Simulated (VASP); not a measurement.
A convergence study with VASP on Co (space group P6_3/mmc): one setting is varied, all else stays as given below, so the limit is that of these other settings. Each run relaxes cell and ions from the cell shown. The basis is that of the starting cell, so low cut-offs carry a Pulay error.

```
Co
1.0
    1.26127    -2.18459     0.00000
    1.26127     2.18459     0.00000
    0.00000     0.00000     4.09035
Co
2
Direct
  0.33333   0.66667   0.25000
  0.66667   0.33333   0.75000
```
Starting moments (μB, in the order of the record's atoms Co Co): 2.0 2.0.

These are LDA (Ceperley-Alder, Perdew-Zunger), VASP's LDA PAW potentials (set 64) (plane waves; VASP) values and carry that method's errors. The tightest run used: 600 eV cut-off, 15×15×8 Γ-centred mesh, Fermi-Dirac smearing of 0.10 eV, potentials Co.

Q: The settings run are ENCUT = 210; ENCUT = 255; ENCUT = 300; ENCUT = 360; ENCUT = 450; ENCUT = 600. From which on does the relaxed volume stay within 0.1 Å³/atom of the tightest run?

A: From ENCUT = 300 on: it is off by 0.004 there and by no more than 0.1 in any finer run, while ENCUT = 255 is off by 0.377. The runs at 210 and 255 eV lost their moment and ended non-magnetic, while the finer ones are ferromagnetic, so the differences of these two mix the loss of magnetism with the basis error. Moments in the table are per cell of two atoms.
```
setting      relaxed volume (Å³/atom)  E (eV/atom)  moment (μB)  plane waves  difference judged (Å³/atom)
-----------  ------------------------  -----------  -----------  -----------  ---------------------------
ENCUT = 210                     9.063      -8.3720        0.000          164                        0.878
ENCUT = 255                     9.564      -8.0757        0.000          218                        0.377
ENCUT = 300                     9.937      -8.1344        2.836          282                        0.004
ENCUT = 360                     9.921      -8.1321        2.829          360                        0.020
ENCUT = 450                     9.944      -8.1226        2.839          525                        0.003
ENCUT = 600                     9.941      -8.1224        2.838          774                        0.000
```

Left out are rungs that failed or repeat a setting and relaxations that didn't move; long series are thinned to 24 rows.

The structure is a typed Co crystal (space group no. 194).
